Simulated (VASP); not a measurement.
OSZICAR of a VASP run on TlCl (CsCl type):

OSZICAR:
```
       N       E                     dE             d eps       ncg     rms          rms(c)
DAV:   1     0.102121945984E+03    0.10212E+03   -0.93692E+03   560   0.119E+03
DAV:   2    -0.298389621091E+00   -0.10242E+03   -0.98517E+02   686   0.251E+02
DAV:   3    -0.418826317868E+01   -0.38899E+01   -0.38845E+01   632   0.469E+01
DAV:   4    -0.421205414196E+01   -0.23791E-01   -0.23790E-01   656   0.417E+00
DAV:   5    -0.421228973167E+01   -0.23559E-03   -0.23559E-03   656   0.420E-01    0.502E+00
DAV:   6     0.107090267828E+02    0.14921E+02   -0.13479E+01   566   0.410E+01    0.489E+00
DAV:   7     0.872986623017E+01   -0.19792E+01   -0.11724E+00   560   0.127E+01    0.331E+00
DAV:   8     0.872330669300E+01   -0.65595E-02   -0.78096E-02   584   0.274E+00    0.208E+00
DAV:   9     0.874370779520E+01    0.20401E-01   -0.82976E-02   560   0.274E+00    0.324E-01
DAV:  10     0.884186237397E+01    0.98155E-01   -0.22651E-01   560   0.504E+00    0.329E-01
DAV:  11     0.877274475009E+01   -0.69118E-01   -0.37520E-02   560   0.242E+00    0.869E-02
DAV:  12     0.872287861315E+01   -0.49866E-01   -0.95334E-02   560   0.332E+00    0.187E-01
DAV:  13     0.871501557506E+01   -0.78630E-02   -0.31535E-03   560   0.525E-01    0.108E-01
DAV:  14     0.871037166565E+01   -0.46439E-02   -0.58365E-03   560   0.815E-01    0.431E-02
DAV:  15     0.871011012034E+01   -0.26155E-03   -0.37161E-04   572   0.208E-01    0.390E-02
DAV:  16     0.871028309962E+01    0.17298E-03   -0.16265E-04   572   0.142E-01    0.319E-02
DAV:  17     0.871002967017E+01   -0.25343E-03   -0.34340E-04   560   0.197E-01    0.952E-03
DAV:  18     0.871001209611E+01   -0.17574E-04   -0.12707E-05   590   0.377E-02    0.367E-03
DAV:  19     0.871001218486E+01    0.88750E-07   -0.18216E-06   578   0.139E-02
   1 F= 0.87100122E+01 E0= 0.87100122E+01  d E =0.871001E+01
```

**Question.** Which electronic solver shows in the log?

**Answer.** It is blocked Davidson (ALGO = Normal, or the opening steps of other solvers). The INCAR had ALGO = Normal.

**Question.** Can the final energy be trusted as converged?

**Answer.** The run converged. It stopped with EDIFF = 1E-6, NELM = 100, NSW = 60 and EDIFFG = -0.01 after 1 ionic step (MS2 meta-GGA, plane waves, VASP's PBE PAW potentials (set 64)).

The compound is TlCl in the CsCl type structure. It was relaxed first. The start is the result of an earlier pass.
